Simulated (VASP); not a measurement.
Calculation: r2SCAN meta-GGA, VASP's PBE PAW potentials (set 64) (plane waves; VASP 6.6.1).

The input files of a VASP run:

KPOINTS:
```
Automatic mesh
0
Gamma
  6 6 4
```

File POSCAR:
```
PtSe2
1
    1.8667144836    -3.2332445728    -0.0000000000
    1.8667144836     3.2332445728     0.0000000000
    0.0000000000     0.0000000000     5.3884165068
Pt Se
1 2
Direct
  1.0000000000   0.0000000000   0.0000000000
  0.3333330000   0.6666670000   0.2441027621
  0.6666670000   0.3333330000   0.7558972379
```

**INCAR**
```
SYSTEM = PtSe2
PREC = Accurate
ENCUT = 400
EDIFF = 1E-6
NELM = 100
ALGO = Normal
LREAL = .FALSE.
LASPH = .TRUE.
ISMEAR = 0
SIGMA = 0.05
METAGGA = R2SCAN
LMIXTAU = .TRUE.
LMAXMIX = 6
LWAVE = .FALSE.
LCHARG = .FALSE.
IBRION = 2
ISIF = 3
NSW = 60
EDIFFG = -0.02
```

POTCAR, in this order: Pt Se (PBE.64 set). Program: vasp_std.

Output of the run:

OSZICAR:
```
...
DAV:   7    -0.814821740881E+02   -0.68109E-04   -0.38919E-05   734   0.564E-02    0.187E-03
DAV:   8    -0.814821759223E+02   -0.18342E-05   -0.21534E-06   646   0.156E-02    0.185E-03
DAV:   9    -0.814821762773E+02   -0.35492E-06   -0.30365E-07   367   0.649E-03
   4 F= -.81482176E+02 E0= -.81482160E+02  d E =-.228430E-02
       N       E                     dE             d eps       ncg     rms          rms(c)
DAV:   1    -0.814930437373E+02   -0.10868E-01   -0.61965E-01   720   0.619E+00    0.755E-01
DAV:   2    -0.814850391395E+02    0.80046E-02   -0.63470E-02   783   0.271E+00    0.376E-01
DAV:   3    -0.814837694737E+02    0.12697E-02   -0.37010E-03   818   0.658E-01    0.164E-01
DAV:   4    -0.814831737335E+02    0.59574E-03   -0.32504E-03   741   0.336E-01    0.774E-02
DAV:   5    -0.814833197941E+02   -0.14606E-03   -0.49120E-04   741   0.184E-01    0.518E-02
DAV:   6    -0.814832006933E+02    0.11910E-03   -0.35729E-04   734   0.154E-01    0.253E-02
DAV:   7    -0.814833995371E+02   -0.19884E-03   -0.11273E-04   734   0.957E-02    0.318E-03
DAV:   8    -0.814834038847E+02   -0.43476E-05   -0.63955E-06   776   0.268E-02    0.313E-03
DAV:   9    -0.814834053606E+02   -0.14758E-05   -0.83401E-07   486   0.112E-02    0.921E-04
DAV:  10    -0.814834057058E+02   -0.34519E-06   -0.11362E-07   360   0.318E-03
   5 F= -.81483406E+02 E0= -.81483404E+02  d E =-.351373E-02
       N       E                     dE             d eps       ncg     rms          rms(c)
DAV:   1    -0.814914755796E+02   -0.80702E-02   -0.36242E-01   720   0.447E+00    0.528E-01
DAV:   2    -0.814860696175E+02    0.54060E-02   -0.31499E-02   783   0.189E+00    0.258E-01
DAV:   3    -0.814853681764E+02    0.70144E-03   -0.21127E-03   853   0.490E-01    0.115E-01
DAV:   4    -0.814851088895E+02    0.25929E-03   -0.18445E-03   776   0.274E-01    0.402E-02
DAV:   5    -0.814852027428E+02   -0.93853E-04   -0.26074E-04   748   0.140E-01    0.298E-02
DAV:   6    -0.814851861467E+02    0.16596E-04   -0.12834E-04   734   0.100E-01    0.141E-02
DAV:   7    -0.814852511659E+02   -0.65019E-04   -0.32062E-05   727   0.516E-02    0.437E-03
DAV:   8    -0.814852548596E+02   -0.36937E-05   -0.44485E-06   860   0.180E-02    0.175E-03
DAV:   9    -0.814852540025E+02    0.85709E-06   -0.10210E-06   514   0.111E-02
   6 F= -.81485254E+02 E0= -.81485254E+02  d E =-.184830E-02
       N       E                     dE             d eps       ncg     rms          rms(c)
DAV:   1    -0.815436766387E+02   -0.58422E-01   -0.32029E+00   720   0.133E+01    0.160E+00
DAV:   2    -0.814965353043E+02    0.47141E-01   -0.27482E-01   797   0.560E+00    0.771E-01
DAV:   3    -0.814902947077E+02    0.62406E-02   -0.18086E-02   846   0.144E+00    0.352E-01
DAV:   4    -0.814878518630E+02    0.24428E-02   -0.16714E-02   783   0.822E-01    0.120E-01
DAV:   5    -0.814887768171E+02   -0.92495E-03   -0.23960E-03   755   0.420E-01    0.889E-02
DAV:   6    -0.814885149849E+02    0.26183E-03   -0.12599E-03   734   0.315E-01    0.423E-02
DAV:   7    -0.814892299687E+02   -0.71498E-03   -0.31571E-04   727   0.161E-01    0.133E-02
DAV:   8    -0.814892633262E+02   -0.33358E-04   -0.40786E-05   867   0.524E-02    0.544E-03
DAV:   9    -0.814892594899E+02    0.38363E-05   -0.98614E-06   720   0.349E-02    0.482E-03
DAV:  10    -0.814892674487E+02   -0.79588E-05   -0.33181E-06   696   0.214E-02    0.135E-03
DAV:  11    -0.814892663738E+02    0.10749E-05   -0.60871E-07   409   0.789E-03    0.599E-04
DAV:  12    -0.814892676445E+02   -0.12707E-05   -0.25147E-07   360   0.567E-03    0.483E-04
DAV:  13    -0.814892674357E+02    0.20878E-06   -0.16759E-08   360   0.118E-03
   7 F= -.81489267E+02 E0= -.81489267E+02  d E =-.586173E-02
       N       E                     dE             d eps       ncg     rms          rms(c)
DAV:   1    -0.816962285326E+02   -0.20696E+00   -0.12304E+01   720   0.260E+01    0.321E+00
DAV:   2    -0.815199785137E+02    0.17625E+00   -0.10278E+00   804   0.108E+01    0.151E+00
DAV:   3    -0.814957548070E+02    0.24224E-01   -0.66273E-02   846   0.275E+00    0.724E-01
DAV:   4    -0.814852728661E+02    0.10482E-01   -0.65287E-02   783   0.162E+00    0.236E-01
DAV:   5    -0.814893016739E+02   -0.40288E-02   -0.94758E-03   797   0.838E-01    0.177E-01
DAV:   6    -0.814875583211E+02    0.17434E-02   -0.53033E-03   741   0.658E-01    0.836E-02
DAV:   7    -0.814913148086E+02   -0.37565E-02   -0.14508E-03   727   0.354E-01    0.265E-02
DAV:   8    -0.814914509999E+02   -0.13619E-03   -0.15459E-04   881   0.990E-02    0.112E-02
DAV:   9    -0.814914324696E+02    0.18530E-04   -0.45013E-05   734   0.750E-02    0.100E-02
DAV:  10    -0.814914695896E+02   -0.37120E-04   -0.18152E-05   727   0.500E-02    0.287E-03
DAV:  11    -0.814914688202E+02    0.76942E-06   -0.26017E-06   606   0.164E-02
   8 F= -.81491469E+02 E0= -.81491469E+02  d E =-.806311E-02
       N       E                     dE             d eps       ncg     rms          rms(c)
DAV:   1    -0.815007788813E+02   -0.93093E-02   -0.53718E-01   720   0.538E+00    0.623E-01
DAV:   2    -0.814927602812E+02    0.80186E-02   -0.44514E-02   797   0.227E+00    0.296E-01
DAV:   3    -0.814917477692E+02    0.10125E-02   -0.29762E-03   853   0.583E-01    0.133E-01
DAV:   4    -0.814913458171E+02    0.40195E-03   -0.27020E-03   783   0.329E-01    0.493E-02
DAV:   5    -0.814915002654E+02   -0.15445E-03   -0.37756E-04   797   0.169E-01    0.364E-02
DAV:   6    -0.814914725015E+02    0.27764E-04   -0.18552E-04   741   0.122E-01    0.170E-02
DAV:   7    -0.814915754395E+02   -0.10294E-03   -0.49510E-05   727   0.643E-02    0.529E-03
DAV:   8    -0.814915787999E+02   -0.33604E-05   -0.68772E-06   846   0.229E-02    0.204E-03
DAV:   9    -0.814915808495E+02   -0.20497E-05   -0.14752E-06   544   0.130E-02    0.173E-03
DAV:  10    -0.814915804343E+02    0.41522E-06   -0.32608E-07   360   0.632E-03
   9 F= -.81491580E+02 E0= -.81491580E+02  d E =-.817473E-02
       N       E                     dE             d eps       ncg     rms          rms(c)
DAV:   1    -0.814970295292E+02   -0.54487E-02   -0.34831E-01   741   0.499E+00    0.719E-01
DAV:   2    -0.814904326590E+02    0.65969E-02   -0.39234E-02   762   0.214E+00    0.395E-01
DAV:   3    -0.814890875153E+02    0.13451E-02   -0.28501E-03   797   0.580E-01    0.193E-01
DAV:   4    -0.814886231329E+02    0.46438E-03   -0.24417E-03   755   0.319E-01    0.726E-02
DAV:   5    -0.814887466868E+02   -0.12355E-03   -0.40285E-04   720   0.179E-01    0.482E-02
DAV:   6    -0.814885854323E+02    0.16125E-03   -0.36149E-04   790   0.156E-01    0.252E-02
DAV:   7    -0.814888140808E+02   -0.22865E-03   -0.12893E-04   748   0.100E-01    0.632E-03
DAV:   8    -0.814888178892E+02   -0.38083E-05   -0.90181E-06   783   0.251E-02    0.239E-03
DAV:   9    -0.814888189598E+02   -0.10706E-05   -0.96600E-07   458   0.954E-03    0.155E-03
DAV:  10    -0.814888185574E+02    0.40239E-06   -0.22866E-07   360   0.553E-03
  10 F= -.81488819E+02 E0= -.81488819E+02  d E =0.276188E-02
       N       E                     dE             d eps       ncg     rms          rms(c)
DAV:   1    -0.814976657000E+02   -0.88467E-02   -0.25050E-01   748   0.423E+00    0.601E-01
DAV:   2    -0.814929154273E+02    0.47503E-02   -0.28419E-02   755   0.183E+00    0.349E-01
DAV:   3    -0.814919148738E+02    0.10006E-02   -0.20829E-03   790   0.497E-01    0.175E-01
DAV:   4    -0.814915420129E+02    0.37286E-03   -0.18665E-03   741   0.278E-01    0.628E-02
DAV:   5    -0.814916065916E+02   -0.64579E-04   -0.36196E-04   720   0.167E-01    0.411E-02
DAV:   6    -0.814914842783E+02    0.12231E-03   -0.33408E-04   783   0.150E-01    0.221E-02
DAV:   7    -0.814916686224E+02   -0.18434E-03   -0.10229E-04   755   0.885E-02    0.598E-03
DAV:   8    -0.814916723734E+02   -0.37509E-05   -0.74376E-06   797   0.218E-02    0.207E-03
DAV:   9    -0.814916721597E+02    0.21365E-06   -0.65756E-07   402   0.880E-03
  11 F= -.81491672E+02 E0= -.81491672E+02  d E =-.917254E-04
```

File OUTCAR:
```
------------------------ aborting loop because EDIFF is reached ----------------------------------------
  FORCE on cell =-STRESS in cart. coord.  units (eV):
  Direction    XX          YY          ZZ          XY          YZ          ZX
  --------------------------------------------------------------------------------------
  Total        0.0002362      0.0002362      0.0029367     -0.0000000      0.0000000      0.0000000
  in kB        0.0055237      0.0055237      0.0686830     -0.0000000      0.0000000      0.0000000
  external PRESSURE =       0.0265768 kB  Pullay stress =       0.0000000 kB
  volume of cell :       68.51
      direct lattice vectors                 reciprocal lattice vectors
     1.861703775 -3.224565769 -0.000000000     0.268571191 -0.155059638  0.000000000
     1.861703775  3.224565769  0.000000000     0.268571191  0.155059638  0.000000000
    -0.000000000 -0.000000000  5.705742954    -0.000000000 -0.000000000  0.175262014
 POSITION                                       TOTAL-FORCE (eV/Angst)
 -----------------------------------------------------------------------------------
      0.00000      0.00000      0.00000        -0.000000      0.000000     -0.000000
      1.86170      1.07486      1.30761         0.000000     -0.000000      0.001359
      1.86170     -1.07486      4.39814        -0.000000      0.000000     -0.001359
 -----------------------------------------------------------------------------------
    total drift:                               -0.000000      0.000000      0.000000
  FREE ENERGIE OF THE ION-ELECTRON SYSTEM (eV)
  ---------------------------------------------------
  free  energy   TOTEN  =       -81.4916721597 eV

  energy  without entropy=      -81.4916721597  energy(sigma->0) =      -81.49167216

 reached required accuracy - stopping structural energy minimisation
```
(Selected blocks of OUTCAR.)

File CONTCAR:
```
PtSe2
   1.00000000000000
     1.8617037750893930   -3.2245657689788301   -0.0000000000000001
     1.8617037750893930    3.2245657689788301    0.0000000000000002
    -0.0000000000000001   -0.0000000000000000    5.7057429535182571
  Pt              Se
     1     2
Direct
     0.0000000000000000    0.0000000000000000    0.0000000000000000
     0.3333330000000032    0.6666669999999968    0.2291738784630722
     0.6666669999999968    0.3333330000000032    0.7708261215369278
```

OUTCAR:
```
 val. band max:        4.5883094245   @ k =   0.0000   0.0000   0.0000

 cond. band min:       5.3032394959   @ k =   0.3333   0.3333   0.0000


 Fermi energy:         4.8624595374

 k-point     1 :       0.0000    0.0000    0.0000
  band No.  band energies     occupation
      1     -10.8344      2.00000
      2      -8.6211      2.00000
      3      -1.9287      2.00000
      4      -1.4558      2.00000
      5      -1.4558      2.00000
      6       0.8604      2.00000
      7       0.8604      2.00000
      8       2.2832      2.00000
      9       3.8721      2.00000
     10       3.8721      2.00000
     11       4.5883      2.00000
     12       6.8227      0.00000
     13       6.8227      0.00000
     14       9.3439      0.00000
     15       9.6369      0.00000

 k-point     2 :       0.1667    0.0000    0.0000
  band No.  band energies     occupation
      1     -10.5295      2.00000
      2      -8.6825      2.00000
      3      -1.6050      2.00000
      4      -1.3462      2.00000
      5      -1.2743      2.00000
      6       0.3857      2.00000
      7       0.6811      2.00000
      8       1.7678      2.00000
      9       3.2797      2.00000
     10       3.7068      2.00000
     11       4.3898      2.00000
     12       5.9871      0.00000
     13       6.6722      0.00000
     14      10.5530      0.00000
     15      10.8479      0.00000

 k-point     3 :       0.3333    0.0000    0.0000
  band No.  band energies     occupation
      1      -9.7801      2.00000
      2      -8.8345      2.00000
      3      -1.6541      2.00000
      4      -0.9861      2.00000
      5      -0.6927      2.00000
      6      -0.4536      2.00000
      7       0.7197      2.00000
      8       1.3844      2.00000
      9       2.3933      2.00000
     10       2.8232      2.00000
     11       3.0421      2.00000
     12       6.0560      0.00000
     13       6.8435      0.00000
     14       9.6578      0.00000
     15      11.5990      0.00000
...
```

Energy and stress use the plane-wave basis of the starting cell. Unless said otherwise, spin-orbit coupling is left out, though it shifts the bands of the heavy elements here.

The compound is PtSe2 in the 1T layered structure. This run relaxes it. Symmetry was kept, so distortions that lower it aren't found. The start is the result of an earlier pass, yet c still grows from 5.39 to 5.71 Å here, so the layer spacing isn't settled. No dispersion correction is used, and the layers end too far apart. The band edges are those of this stretched cell, read on the k-mesh only: real bulk PtSe2 is a semimetal.
